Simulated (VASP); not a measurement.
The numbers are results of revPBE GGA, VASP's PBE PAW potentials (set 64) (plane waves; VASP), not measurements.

VASP ran on this input.

KPOINTS:
```
Automatic mesh
0
Gamma
1 1 1
0 0 0
```

### POSCAR
```
As atom
1
   12.0000000000     0.0000000000     0.0000000000
    0.0000000000    12.5000000000     0.0000000000
    0.0000000000     0.0000000000    13.0000000000
As
1
Direct
  0.0000000000   0.0000000000   0.0000000000
```

INCAR:
```
SYSTEM = As atom
PREC = Normal
ENCUT = 520
EDIFF = 1E-6
NELM = 200
ALGO = All
LREAL = .FALSE.
LASPH = .TRUE.
ISMEAR = 0
SIGMA = 0.01
GGA = RE
LMAXMIX = 4
ISPIN = 2
MAGMOM = 3
LORBIT = 10
LWAVE = .FALSE.
LCHARG = .FALSE.
ISYM = 0
NUPDOWN = 3
```

POTCAR, in this order: As (PBE.64 set). Program: vasp_gam. Read from the step before: WAVECAR.

Output

**OSZICAR**
```
       N       E                     dE             d eps       ncg     rms           ort
SDA:   1    -0.177359059657E+01   -0.17736E+01    0.00000E+00     8   0.325E-02   0.000E+00
CGA:   2    -0.177469716544E+01   -0.11066E-02   -0.11100E-02     8   0.584E-03  -0.256E-04
CGA:   3    -0.177487679644E+01   -0.17963E-03   -0.18034E-03     8   0.105E-03  -0.686E-05
CGA:   4    -0.177490817494E+01   -0.31379E-04   -0.31357E-04     8   0.150E-04   0.251E-06
CGA:   5    -0.177491313839E+01   -0.49634E-05   -0.49910E-05     8   0.371E-05  -0.285E-06
CGA:   6    -0.177491456153E+01   -0.14231E-05   -0.15714E-05     8   0.141E-05  -0.780E-06
CGA:   7    -0.177491492323E+01   -0.36170E-06   -0.37315E-06     8   0.315E-06  -0.152E-06
   1 F= -.17749149E+01 E0= -.17749149E+01  d E =-.894254E-14  mag=     3.0000
```

### OUTCAR
```
------------------------ aborting loop because EDIFF is reached ----------------------------------------
  FORCE on cell =-STRESS in cart. coord.  units (eV):
  Direction    XX          YY          ZZ          XY          YZ          ZX
  --------------------------------------------------------------------------------------
  Total       -0.0002370      0.0001732     -0.0000985     -0.0000000     -0.0000000      0.0000000
  in kB       -0.0001947      0.0001423     -0.0000809     -0.0000000     -0.0000000      0.0000000
  external PRESSURE =      -0.0000444 kB  Pullay stress =       0.0000000 kB
  volume of cell :     1950.00
      direct lattice vectors                 reciprocal lattice vectors
    12.000000000  0.000000000  0.000000000     0.083333333  0.000000000  0.000000000
     0.000000000 12.500000000  0.000000000     0.000000000  0.080000000  0.000000000
     0.000000000  0.000000000 13.000000000     0.000000000  0.000000000  0.076923077
 POSITION                                       TOTAL-FORCE (eV/Angst)
 -----------------------------------------------------------------------------------
      0.00000      0.00000      0.00000         0.000000      0.000000     -0.000000
 -----------------------------------------------------------------------------------
    total drift:                                0.000000      0.000000     -0.000000
  FREE ENERGIE OF THE ION-ELECTRON SYSTEM (eV)
  ---------------------------------------------------
  free  energy   TOTEN  =        -1.7749149232 eV

  energy  without entropy=       -1.7749149232  energy(sigma->0) =       -1.77491492

 total charge

# of ion       s       p       d       tot
------------------------------------------
    1        1.323   1.248   0.000   2.571

 magnetization (x)

# of ion       s       p       d       tot
------------------------------------------
    1        0.009   1.248  -0.000   1.258
```
(Selected blocks of OUTCAR.)

**OUTCAR**
```
 val. band max:       -5.7862806554   @ k =   0.0000   0.0000   0.0000

 cond. band min:      -3.4021402903   @ k =   0.0000   0.0000   0.0000


 Fermi energy:        -5.7316089048

 spin component 1

 k-point     1 :       0.0000    0.0000    0.0000
  band No.  band energies     occupation
      1     -15.0539      1.00000
      2      -5.7863      1.00000
      3      -5.7863      1.00000
      4      -5.7863      1.00000
      5      -0.6435      0.00000
      6       0.4547      0.00000
      7       0.5124      0.00000
      8       0.5240      0.00000

 Fermi energy:       -12.6079430924

 spin component 2

 k-point     1 :       0.0000    0.0000    0.0000
  band No.  band energies     occupation
      1     -12.6605      1.00000
      2      -3.4021      0.00000
      3      -3.4021      0.00000
      4      -3.4020      0.00000
      5      -0.0297      0.00000
      6       0.8586      0.00000
      7       0.9624      0.00000
      8       0.9745      0.00000
```

The atom is in its ground-state configuration: a filled s shell and three p electrons with parallel spins.

The cell is a free atom in a box.
